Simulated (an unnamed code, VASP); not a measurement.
GaBiH2 in VASP and in the unnamed code

```
Ga Bi H
1.0
     4.53728    0.00000    0.00000
    -2.26864    3.92940    0.00000
     0.00000    0.00000   32.00000
Ga Bi H
1 1 2
Direct
  0.33333 0.66667 0.51243
  0.66667 0.33333 0.48694
  0.33333 0.66667 0.56156
  0.66667 0.33333 0.43096
```

The cell was built by a generator and needn't be a form met in nature.

Alike in both runs: functional PBE; dispersion D3(BJ); k mesh 9 × 9 × 1; occupations gaussian, width 0.02 eV; no spin polarisation.

The unnamed code relaxed the structure, and its values are those at the end. VASP's run is a single point on that final structure, the one shown.

```csv
,VASP,unnamed code
version,VASP 6.6.1,unnamed code
potentials or method,"VASP PAW PBE potentials, release 64 (Ga_d, Bi_d, H)","scalar-relativistic, plane waves, PAW"
plane-wave cutoff (eV),520,420
valence electrons in the cell,30,30
```

VASP gave:

| Quantity | Value |
| --- | --- |
| gap on the k mesh at the Fermi level (eV) | 0.30 |
| least direct gap on the mesh (eV) | 0.30 |
| rms of the force components (eV/Å) | 0.010 |

Estimate the unnamed code's values.

gap on the k mesh at the Fermi level (eV): 0.31; least direct gap on the mesh (eV): 0.31; rms of the force components (eV/Å): 0.000.

Caveats: spin-orbit coupling is left out, which as a rule narrows the gap of such compounds by several tenths of an eV. PBE gaps usually lie below the measured ones, often by a third to a half.

Cost of the runs:

- unnamed code: 114 s of wall time on 1 thread of an Arm Neoverse V2, started by `dft run input.yaml --threads 1 --pin off --max-ram 3072MiB --backend cpu --events-out ev --progress --plain --runs-dir out`.

Each time is that of a single run on a shared host, so it is rough. The unnamed code's time covers its whole relaxation, of 7 steps. The unnamed code was a development build.
